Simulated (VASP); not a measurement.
# TiO₂: screened Coulomb integrals of an active space by constrained RPA

TiO₂, molecule in box, 3 atoms in the cell.

| Functional | Screened Coulomb integral, mean over all pairs of target states (eV) | Bare Coulomb integral, mean over all pairs (eV) | Screened exchange between different states, mean (eV) | Bare exchange between different states, mean (eV) | Time (s) |
|---|---|---|---|---|---|
| LDA | 7.09 | 9.39 | 0.07 | 0.13 | 186 |
| PBE | 6.89 | 9.10 | 0.07 | 0.14 | 200 |
| r2SCAN | 7.28 | 9.45 | 0.07 | 0.11 | 238 |
| PBE0 | 7.15 | 8.77 | 0.07 | 0.12 | 186 |
| HSE06 | 6.99 | 8.80 | 0.07 | 0.12 | 220 |

Limits: the molecule sits in a small periodic box, and no larger one was tried; rows 4, 5: state 2 reaches far out, so the box's size bears on the integrals with it.

## Input of the first row

INCAR.step1:
```
SYSTEM = TiO2
ENCUT = 420
PREC = Accurate
ISMEAR = -1
SIGMA = 0.02
LASPH = .True.
EDIFF = 1E-7
GGA = CA
ALGO = Normal
NELM = 150
LWAVE = .True.
LCHARG = .False.
```

INCAR.step2, as INCAR.step1 but for:
```
- ALGO = Normal
- NELM = 150
+ ALGO = Exact
+ NELM = 1
+ NBANDS = 132
+ LOPTICS = .True.
```

INCAR.step3:
```
SYSTEM = TiO2
ENCUT = 420
PREC = Accurate
ISMEAR = -1
SIGMA = 0.02
LASPH = .True.
GGA = CA
ALGO = CRPA
NBANDS = 132
ENCUTGW = 90
PRECFOCK = Fast
LOCALIZED_BASIS = BLOCH
LWAVE = .False.
LCHARG = .False.
NCRPA_BANDS = 12 13
NTARGET_STATES = 12 13
```

KPOINTS:
```
k-points
0
Gamma
  1 1 1
```

POSCAR:
```
TiO2
1.0
    6.9800000000      0.0000000000      0.0000000000
    0.0000000000      6.4200000000      0.0000000000
    0.0000000000      0.0000000000      6.2200000000
O Ti
2 1
Direct
    0.6416260700      0.6106542100      0.5981350500
    0.3583739300      0.3979439200      0.4018649500
    0.5290186100      0.3893457900      0.5799678400
```

Commands (each step's output is kept before the next begins):
```
cat potpaw_LDA.64/O_GW/POTCAR potpaw_LDA.64/Ti_sv_GW/POTCAR > POTCAR
cp INCAR.step1 INCAR
mpirun -np 4 vasp_std > vasp.out
cp INCAR.step2 INCAR
mpirun -np 4 vasp_std > vasp.out
cp INCAR.step3 INCAR
mpirun -np 4 vasp_std > vasp.out
```

Changes of the last row against the first:
```
(all steps)
- GGA = CA
+ GGA = PE
+ LHFCALC = True
+ HFSCREEN = 0.2
- cat potpaw_LDA.64/O_GW/POTCAR potpaw_LDA.64/Ti_sv_GW/POTCAR > POTCAR
+ cat potpaw_PBE.64/O_GW/POTCAR potpaw_PBE.64/Ti_sv_GW/POTCAR > POTCAR
```

VASP 6.6.1 took 186 s on 4 cores (Intel Xeon Platinum 8488C (Sapphire Rapids)), a shared host.
